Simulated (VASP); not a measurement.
# Ga2PN (Cm) in VASP: settings compared

Aim: see how the results for Ga2PN move with the level of theory and the settings. Levels: PBE, LDA, PBEsol. Tasks: relaxation of cell and atoms.

All numbers are computed with VASP 6.6.1; they aren't measurements. Logs are shortened: lines on timing, memory, paths and dates and some standing lists are left out, and cuts for length are marked.

## Step 1: The structure

The structure is monoclinic, space group Cm (No. 8). The conventional cell has a = 11.678 Å, b = 3.521 Å, c = 6.098 Å, α = 90.00°, β = 100.02°, γ = 90.00°. Ga (site symmetry m) is surrounded by 3 N at 2.16 Å and 1 P at 2.16 Å. Ga (site symmetry m) has 2 N at 2.16 Å and 2 P at 2.16 Å as nearest neighbours. Ga (site symmetry m) has 1 N at 2.16 Å and 3 P at 2.16 Å as nearest neighbours. Ga (site symmetry m) is surrounded by 2 N at 2.16 Å and 2 P at 2.16 Å. Around N (site symmetry m) lie 4 Ga at 2.16 Å. Around N (site symmetry m) lie 4 Ga at 2.16 Å. P (site symmetry m) is surrounded by 4 Ga at 2.16 Å. P (site symmetry m) is surrounded by 4 Ga at 2.16 Å.

The cell comes from a database or a generator and needn't be the stable form of this composition.

## Step 2: Relaxation of cell and atoms, PBE

Contents of INCAR:

```
ALGO     = Normal         # electronic algorithm
EDIFF    = 1E-6           # SCF threshold, eV
EDIFFG   = -0.005         # ionic threshold
ENCUT    = 600            # plane-wave cutoff, eV
GGA      = PE             # functional
IBRION   = 2              # ionic algorithm
ISIF     = 3              # what is computed and relaxed
ISMEAR   = 0              # smearing method
KPAR     = 8            
LASPH    = True           # aspherical terms in the spheres
LCHARG   = False          # write CHGCAR
LREAL    = False          # projectors in reciprocal space
LWAVE    = False          # write WAVECAR
NELM     = 80             # most SCF steps
NSW      = 40             # ionic steps
PREC     = Accurate       # precision mode
SIGMA    = 0.02           # smearing width, eV
```

Contents of KPOINTS:

```
k-points
0
Gamma
  5 4 4
```

Contents of POSCAR:

```
Ga2PN
1.0
   -2.4896565500     -4.9793131000     -2.4896565500
   -4.9793131000      2.4896565500      2.4896565500
    0.0000000000      4.9793131000     -4.9793131000
Ga N P
8 4 4
Direct
    0.5000000000      0.2500000000      0.8750000000
    0.5000000000      0.2500000000      0.3750000000
    0.0000000000      0.0000000000      0.5000000000
    0.0000000000      0.0000000000      0.0000000000
    0.5000000000      0.7500000000      0.6250000000
    0.0000000000      0.5000000000      0.7500000000
    0.5000000000      0.7500000000      0.1250000000
    0.0000000000      0.5000000000      0.2500000000
    0.8750000000      0.3125000000      0.9687500000
    0.8750000000      0.3125000000      0.4687500000
    0.3750000000      0.0625000000      0.5937500000
    0.3750000000      0.0625000000      0.0937500000
    0.8750000000      0.8125000000      0.7187500000
    0.3750000000      0.5625000000      0.8437500000
    0.8750000000      0.8125000000      0.2187500000
    0.3750000000      0.5625000000      0.3437500000
```

Potentials or basis: VASP PAW PBE potentials, release 64 (Ga_d, N, P).

Command:

```console
cat potpaw_PBE.64/Ga_d/POTCAR potpaw_PBE.64/N/POTCAR potpaw_PBE.64/P/POTCAR > POTCAR
mpirun -np 8 vasp_std > vasp.out
```

OUTCAR:

```text
EDIFF = 1E-6
   EDIFFG = -0.005
   ENCUT = 600
   GGA = PE
   IBRION = 2
   ISIF = 3
   ISMEAR = 0
   LASPH = True
   LREAL = False
   NELM = 80
   NSW = 40
   PREC = Accurate

 ion  position               nearest neighbor table
   1  0.500  0.250  0.875-  11 2.16  12 2.16  14 2.16   9 2.16
   2  0.500  0.250  0.375-  11 2.16  12 2.16  16 2.16  10 2.16
   3  0.000  0.000  0.500-  10 2.16  13 2.16  15 2.16  11 2.16
   4  0.000  0.000  0.000-   9 2.16  13 2.16  15 2.16  12 2.16
   5  0.500  0.750  0.625-  11 2.16  14 2.16  16 2.16  13 2.16
   6  0.000  0.500  0.750-   9 2.16  10 2.16  13 2.16  14 2.16
[... 8 lines left out ...]
  15  0.875  0.812  0.219-   3 2.16   4 2.16   8 2.16   7 2.16
  16  0.375  0.562  0.344-   2 2.16   5 2.16   7 2.16   8 2.16

  LATTYP: Found a triclinic cell.
 ALAT       =     7.0418121173
 B/A-ratio  =     2.1794494718
 C/A-ratio  =     2.5000000000
 COS(alpha) =     0.0229415734
 COS(beta)  =     0.6000000000
 COS(gamma) =     0.8029550685

  Lattice vectors:

 A1 = (   0.0000000000,  -4.9793131000,   4.9793131000)
 A2 = (  -2.4896565500,  -2.4896565500,  14.9379393000)
 A3 = (   0.0000000000, -17.4275958500,  -2.4896565500)

Analysis of symmetry for initial positions (statically):
=====================================================================
 Subroutine PRICEL returns following result:

  LATTYP: Found a base centered monoclinic cell.
 ALAT       =    11.6775243187
 B/A-ratio  =     0.3015113446
 C/A-ratio  =     0.5222329679
 COS(beta)  =    -0.1740776560

  Lattice vectors:

 A1 = (  -2.4896565500,  -2.4896565500,  -4.9793131000)
 A2 = (  -2.4896565500,  -4.9793131000,  -2.4896565500)
 A3 = (  -4.9793131000,   2.4896565500,   2.4896565500)

   2 primitive cells build up your supercell.

 Routine SETGRP: Setting up the symmetry group for a
 triclinic supercell.

 Subroutine GETGRP returns: Found  1 space group operations
 (whereof  1 operations were pure point group operations)
 out of a pool of  2 trial point group operations.

The static configuration has the point symmetry C_1 .

Analysis of symmetry for dynamics (positions and initial velocities):
=====================================================================
 Subroutine PRICEL returns following result:

  LATTYP: Found a base centered monoclinic cell.
 ALAT       =    11.6775243187
 B/A-ratio  =     0.3015113446
 C/A-ratio  =     0.5222329679
[... 151 lines left out ...]
  Fermi-wavevector in a.u.,A,eV,Ry     =   1.367780  2.584729 25.454078  1.870822
  Thomas-Fermi vector in A             =   2.493802
   LORBIT       =      0    0 simple, 1 ext, 2 COOP (PROOUT), +10 PAW based schemes
   GGA     = PE    functional components
   LHFCALC =     F    Hartree Fock is set to
   AEXX    =    0.0000 exact exchange contribution
   IVDW    =     0    specifies the selected vdW correction
   LEPSILON=     F    determine dielectric tensor
   LRPA    =     F    only Hartree local field effects (RPA)
 conjugate gradient relaxation of ions
 non-spin polarized calculation
 Gauss-broadening in eV      SIGMA  =   0.02
  energy-cutoff  :      600.00
  volume of cell :      246.91
 maximum number of plane-waves:      8265
 NGX is ok and might be reduce to    50
   NGX = 25   NGY = 25   NGZ = 29

--------------------------------------- Ionic step        1  -------------------------------------------

 number of electron     144.0000033 magnetization

 Free energy of the ion-electron system (eV)
  ---------------------------------------------------
  ext. energy  EPLUGINS =         0.00000000
  ---------------------------------------------------
  free energy    TOTEN  =       -77.78013577 eV

  energy without entropy =      -77.78013577  energy(sigma->0) =      -77.78013577

------------------------ aborting loop because EDIFF is reached ----------------------------------------

  FORCE on cell =-STRESS in cart. coord.  units (eV):
  Direction    XX          YY          ZZ          XY          YZ          ZX
  --------------------------------------------------------------------------------------
  -------------------------------------------------------------------------------------
  Total       13.0074375     15.0062708     15.0033840      0.2945621     -0.5571161      0.2916879
  in kB       84.4041939     97.3744593     97.3557269      1.9113892     -3.6150804      1.8927385
  external PRESSURE =      93.0447934 kB  Pullay stress =       0.0000000 kB
[... 131 lines left out ...]
  FREE ENERGIE OF THE ION-ELECTRON SYSTEM (eV)
  ---------------------------------------------------
  free  energy   TOTEN  =       -81.2800270751 eV

  energy  without entropy=      -81.2800270751  energy(sigma->0) =      -81.28002708

[... ionic steps 4 to 23 ...]

--------------------------------------- Ionic step       24  -------------------------------------------

 number of electron     144.0000017 magnetization

------------------------ aborting loop because EDIFF is reached ----------------------------------------
[... 95 lines left out ...]
--------------------------------------- Ionic step       26  -------------------------------------------

 number of electron     144.0000017 magnetization

 Free energy of the ion-electron system (eV)
  ---------------------------------------------------
  ext. energy  EPLUGINS =         0.00000000
  ---------------------------------------------------
  free energy    TOTEN  =       -82.40390576 eV

  energy without entropy =      -82.40390576  energy(sigma->0) =      -82.40390576

 E-fermi :   5.6049     XC(G=0): -10.5770

 val. band max:        5.5065961460   @ k =  -0.4000   0.2500   0.0000
 cond. band min:       5.6892869305   @ k =   0.0000   0.0000   0.0000
 fundamental gap:      0.1826907845
 Fermi energy:         5.6048848293

 k-point     1 :       0.0000    0.0000    0.0000
  band No.  band energies     occupation
      1     -10.5468      2.00000
      2     -10.3786      2.00000
      3     -10.3365      2.00000
      4     -10.3061      2.00000
      5      -9.4475      2.00000
      6      -9.4470      2.00000
[... 2077 lines left out ...]
     83       9.9462      0.00000
     84      10.0192      0.00000

 [... further k-points ...]

 [bands above 84 left out]

------------------------ aborting loop because EDIFF is reached ----------------------------------------

  FORCE on cell =-STRESS in cart. coord.  units (eV):
  Direction    XX          YY          ZZ          XY          YZ          ZX
  --------------------------------------------------------------------------------------
  -------------------------------------------------------------------------------------
  Total        0.0025343     -0.0108783     -0.0104860     -0.0186025      0.0046988     -0.0184194
  in kB        0.0160240     -0.0687831     -0.0663024     -0.1176231      0.0297106     -0.1164652
  external PRESSURE =      -0.0396871 kB  Pullay stress =       0.0000000 kB
[... 31 lines left out ...]
  FREE ENERGIE OF THE ION-ELECTRON SYSTEM (eV)
  ---------------------------------------------------
  free  energy   TOTEN  =       -82.4039057623 eV

  energy  without entropy=      -82.4039057623  energy(sigma->0) =      -82.40390576

 reached required accuracy - stopping structural energy minimisation
```

OSZICAR:

```text
N       E                     dE             d eps       ncg     rms          rms(c)
DAV:   1     0.193615292809E+04    0.19362E+04   -0.66585E+04  8258   0.304E+03
DAV:   2     0.401938700102E+03   -0.15342E+04   -0.14628E+04  7248   0.874E+02
DAV:   3    -0.311818235010E+02   -0.43312E+03   -0.40524E+03  8868   0.275E+02
[... 237 lines left out ...]
DAV:   2    -0.824038986236E+02   -0.62555E-07   -0.13781E-06  3912   0.168E-02
  25 F= -.82403899E+02 E0= -.82403899E+02  d E =-.257410E-04
       N       E                     dE             d eps       ncg     rms          rms(c)
DAV:   1    -0.824039057154E+02   -0.71543E-05   -0.66377E-04  8438   0.117E-01    0.128E-02
DAV:   2    -0.824039061541E+02   -0.43869E-06   -0.38460E-05  8380   0.544E-02    0.635E-03
DAV:   3    -0.824039057623E+02    0.39176E-06   -0.69282E-06  7874   0.355E-02
  26 F= -.82403906E+02 E0= -.82403906E+02  d E =-.713871E-05
```

It took 39 min on 8 MPI ranks of Intel Xeon 6975P-C (Granite Rapids), shared host; peak memory 0.97 GiB.

What came out:

```yaml
Free_energy: -82.4039 eV
Relaxed_volume: 15.84 Å³/atom
Relaxed_cell: a = 6.125 Å, b = 6.179 Å, c = 7.118 Å, α = 90.00°, β = 106.89°, γ = 100.10°
Space_group_after_relaxing_to_0.05_Å: Cm (No. 8)
Energy_gained_by_relaxing: 289.0 meV/atom
Ionic_steps: 26
Pressure_after_relaxing: 0.0 GPa
Largest_force_after_relaxing: 0.004 eV/Å
Band_gap_on_the_k_mesh: 0.18 eV
```

Forces in eV/Å, atoms in the order of the input:
```
Ga  -0.002  0.001  0.001
Ga  -0.002  0.001  0.001
Ga   0.002 -0.001 -0.001
Ga   0.002 -0.001 -0.001
Ga  -0.001  0.001  0.001
Ga   0.001  0.000  0.000
Ga  -0.001  0.001  0.001
Ga   0.001  0.000  0.000
N    0.000 -0.003 -0.003
N    0.000 -0.003 -0.003
N    0.000  0.001  0.002
N    0.000  0.001  0.002
P   -0.001  0.000  0.000
P    0.001  0.000 -0.001
P   -0.001  0.000  0.000
P    0.001  0.000 -0.001
```

The path:
| step | energy change (eV) | largest force (eV/Å) | pressure (GPa) | volume (Å³) |
| --- | --- | --- | --- | --- |
| 1 | 0.0000 | 4.5048 | 9.30 | 246.91 |
| 2 | -3.4329 | 0.9746 | -7.98 | 280.34 |
| 3 | -3.4999 | 1.3199 | -6.51 | 275.69 |
| 4 | -4.3978 | 0.9366 | -0.38 | 255.75 |
| 5 | -4.4030 | 1.0166 | 0.22 | 254.26 |
| 6 | -4.5635 | 0.3700 | 0.67 | 252.26 |
| 7 | -4.5692 | 0.3695 | 0.82 | 251.80 |
| 8 | -4.6033 | 0.2330 | -0.42 | 254.38 |
| 9 | -4.6033 | 0.2300 | -0.40 | 254.35 |
| 10 | -4.6148 | 0.1437 | 0.00 | 253.42 |
| 11 | -4.6172 | 0.1153 | 0.33 | 252.69 |
| 12 | -4.6222 | 0.0536 | -0.01 | 253.41 |
| 13 | -4.6222 | 0.0580 | 0.02 | 253.35 |
| 14 | -4.6230 | 0.0223 | -0.06 | 253.50 |
| 15 | -4.6231 | 0.0221 | -0.06 | 253.51 |
| 16 | -4.6233 | 0.0183 | 0.06 | 253.28 |
| 17 | -4.6233 | 0.0182 | 0.03 | 253.27 |
| 18 | -4.6234 | 0.0122 | 0.01 | 253.33 |
| 19 | -4.6236 | 0.0203 | -0.05 | 253.45 |
| 20 | -4.6237 | 0.0172 | 0.00 | 253.42 |
| 21 | -4.6237 | 0.0119 | 0.04 | 253.33 |
| 22 | -4.6238 | 0.0073 | -0.03 | 253.39 |
| 23 | -4.6238 | 0.0055 | -0.02 | 253.40 |
| 24 | -4.6238 | 0.0080 | -0.02 | 253.40 |
| 25 | -4.6238 | 0.0053 | 0.00 | 253.40 |
| 26 | -4.6238 | 0.0045 | 0.00 | 253.39 |

Final structure:
```
Ga N P
1.0
    -2.46959   -5.01659   -2.49994
    -5.03117    2.53636    2.53632
     0.00001    5.03321   -5.03311
Ga N P
8 4 4
Direct
  0.52146 0.22481 0.88037
  0.52146 0.22481 0.38037
  0.03752 0.03701 0.50938
  0.03752 0.03701 0.00938
  0.47759 0.78599 0.61940
  0.96201 0.45786 0.74049
  0.47759 0.78599 0.11940
  0.96201 0.45786 0.24049
  0.86710 0.29445 0.96678
  0.86710 0.29445 0.46678
  0.38841 0.07936 0.59711
  0.38841 0.07936 0.09711
  0.88111 0.81934 0.72028
  0.36478 0.55117 0.84119
  0.88111 0.81934 0.22028
  0.36478 0.55117 0.34119
```

Caveat: an odd mesh through Γ misses points on the zone boundary, where band edges often lie.

## Step 3: Relaxation of cell and atoms, LDA

Contents of INCAR:

```
SYSTEM = Ga2PN
PREC     = Accurate       ! precision mode
ENCUT    = 300            ! plane-wave cutoff, eV
EDIFF    = 1E-7           ! SCF threshold, eV
ISMEAR   = 0              ! smearing method
SIGMA    = 0.02           ! smearing width, eV
LREAL    = .False.        ! projectors in reciprocal space
LASPH    = .True.         ! aspherical terms in the spheres
NELM     = 80             ! most SCF steps
ALGO     = Normal         ! electronic algorithm
ISIF     = 3              ! what is computed and relaxed
LWAVE    = .False.        ! write WAVECAR
LCHARG   = .False.        ! write CHGCAR
GGA      = CA             ! functional
IBRION   = 2              ! ionic algorithm
NSW      = 40             ! ionic steps
EDIFFG   = -0.01          ! ionic threshold
KPAR     = 4
```

Contents of KPOINTS:

```
Automatic mesh
0
Gamma
  3 2 2
  0 0 0
```

POSCAR is that of step 2.

Potentials or basis: VASP PAW LDA potentials, release 64 (Ga_d, N, P).

Command:

```console
cat potpaw_LDA.64/Ga_d/POTCAR potpaw_LDA.64/N/POTCAR potpaw_LDA.64/P/POTCAR > POTCAR
mpirun -np 8 vasp_std > vasp.out
```

Run time: 3.8 min. Hardware: 8 MPI ranks of Intel Xeon Platinum 8488C (Sapphire Rapids), shared host; peak memory 0.19 GiB.

The run converged, but a check on its numbers failed (symmetry, net force, bounds or a known fault of this set-up), so they aren't taken as properties of the crystal.

Caveat: the k mesh is coarse (spacing up to 0.52 Å⁻¹), so the values aren't converged; the cutoff lies under the usual one of these potentials, so the numbers hold a large basis-set error; an odd mesh through Γ misses points on the zone boundary, where band edges often lie.

(Continued in part 2 of 2.)
